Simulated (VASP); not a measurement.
## Ta4N3O (a cell with a defect): relaxation of cell and atoms with PBEsol

The system is Ta4N3O (a cell with a defect).

```
Ta N O
1.0
     4.40000    0.00000    0.00000
     0.00000    4.40000    0.00000
     0.00000    0.00000    4.40000
Ta N O
4 3 1
Cartesian
  0.0000 0.0000 0.0000
  0.0000 2.2000 2.2000
  2.2000 0.0000 2.2000
  2.2000 2.2000 0.0000
  2.2000 0.0000 0.0000
  0.0000 2.2000 0.0000
  0.0000 0.0000 2.2000
  2.2000 2.2000 2.2000
```

The cell was built by a generator and needn't be a form met in nature.

```yaml
Program: VASP 6.6.1
Task: relaxation of cell and atoms
Functional: PBEsol
Potentials_or_basis: VASP PAW PBE potentials, release 64 (Ta_pv, N, O)
Cutoff: 600 eV
k_mesh: 10 × 10 × 10
Occupations: methfessel-paxton, width 0.2 eV
Spin: no spin polarisation
Further_INCAR_settings: ALGO = Normal; EDIFF = 1e-07; IBRION = 2; EDIFFG = -0.005; NSW = 60; ISIF = 3
```

```
Relaxed volume                         : 10.57 Å³/atom
Relaxed cell                           : a = 4.389 Å, b = 4.389 Å, c = 4.389 Å, α = 90.00°, β = 90.00°, γ = 90.00°
Space group after relaxing (to 0.05 Å) : Pm-3m (No. 221)
Energy gained by relaxing              : 0.7 meV/atom
Ionic steps                            : 3
Pressure after relaxing                : 0.0 GPa
Band gap on the k mesh                 : none (metal or under the smearing width)
```

Step by step:
```csv
step,energy change (eV),largest force (eV/Å),pressure (GPa),volume (Å³)
1,0.0000,0.0000,-2.52,85.18
2,0.0191,0.0000,5.69,83.14
3,-0.0052,0.0000,-0.01,84.53
```

Final structure:
```
CELL_PARAMETERS angstrom
4.38871 0.00000 0.00000
0.00000 4.38871 0.00000
0.00000 0.00000 4.38871
ATOMIC_POSITIONS crystal
Ta 0.00000 0.00000 0.00000
Ta 0.00000 0.50000 0.50000
Ta 0.50000 0.00000 0.50000
Ta 0.50000 0.50000 0.00000
N 0.50000 0.00000 0.00000
N 0.00000 0.50000 0.00000
N 0.00000 0.00000 0.50000
O 0.50000 0.50000 0.50000
```

Levels at points of the mesh, in eV from the Fermi level:
```tsv
k point	band 29	band 30	band 31	band 32	band 33	band 34	band 35	band 36	band 37	band 38
(0.00, 0.00, 0.00)	-4.08	-4.08	-4.08	-2.27	-2.27	-2.27	-0.28	-0.09	-0.09	1.96
(0.50, 0.00, 0.00)	-4.38	-4.21	-0.90	-0.90	-0.30	-0.30	0.48	0.77	0.92	1.30
(0.50, 0.50, 0.00)	-1.09	0.20	0.27	0.27	0.36	0.58	0.58	0.59	0.95	1.09
(0.50, 0.50, 0.50)	0.95	0.95	0.95	1.73	1.73	1.73	1.88	1.88	1.92	1.92
```

It took 110 s on 4 MPI ranks on Intel(R) Xeon(R) Platinum 8488C (Sapphire Rapids), with other jobs on the host, peak memory 0.33 GiB a rank.

Caveat: the PAW data sets were made with another functional, which shifts forces and pressure a little; an odd number of electrons without spin polarisation forces a metal; a magnetic or distorted state may lie lower. Spin-orbit coupling is left out, which matters for the levels of Ta.
